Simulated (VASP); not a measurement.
A cell of GaN (wurtzite) near equilibrium:

```
GaN
1.0
    1.59122    -2.75608     0.00000
    1.59122     2.75608     0.00000
    0.00000     0.00000     5.18010
Ga N
2 2
Cartesian
  1.59122  -0.91869   2.59022
  1.59122   0.91869   0.00017
  1.59122  -0.91869   4.54278
  1.59122   0.91869   1.95273
```

All values below come from PBEsol GGA, VASP's PBE PAW potentials (set 64) (plane waves; VASP).

```
run               ΔE (meV/atom)    σxx    σyy    σzz  largest shear component, with its sign (GPa)
----------------  -------------  -----  -----  -----  --------------------------------------------
as it is                    0.0  -0.25  -0.25  -0.03                                          0.00
after one change           26.1  12.81  12.81  12.98                                          0.00
```
Stress is in GPa, positive when the cell is compressed.

Problem. What was changed between the two runs?
(A) isotropic strain of +3.0 %
(B) isotropic strain of -2.0 %
(C) isotropic strain of -3.0 %
(D) shear strain γ_yz = +0.5 % with the ions relaxed

Solution. B, isotropic strain of -2.0 %

The compound is GaN in the wurtzite structure.
